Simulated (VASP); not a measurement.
OSZICAR of a VASP run on CSi:

**OSZICAR**
```
       N       E                     dE             d eps       ncg     rms          rms(c)
DAV:   1    -0.893081077110E+02   -0.89308E+02   -0.17021E-05  1092   0.241E-02    0.552E-03
DAV:   2    -0.893081067390E+02    0.97192E-06   -0.33127E-06   885   0.112E-02    0.308E-03
DAV:   3    -0.893081065101E+02    0.22893E-06   -0.12395E-06   641   0.667E-03    0.149E-03
DAV:   4    -0.893081065512E+02   -0.41133E-07   -0.35291E-07   613   0.354E-03
   1 F= -.89308107E+02 E0= -.89308107E+02  d E =-.467033E-12
```

**Question.** Which electronic solver shows in the log?

**Answer.** It is blocked Davidson (ALGO = Normal, or the opening steps of other solvers). The INCAR had ALGO = Normal.

**Question.** Can the final energy be trusted as converged?

**Answer.** The calculation finished and met its thresholds. It stopped with EDIFF = 1E-6, NELM = 100 (PBE GGA, plane waves, VASP's PBE PAW potentials (set 64)).

The cell is a 12-atom supercell, built from SiC (zinc blende) with (111) planes slid along <112> and the atoms left unrelaxed, so its energy isn't that of perfect SiC.
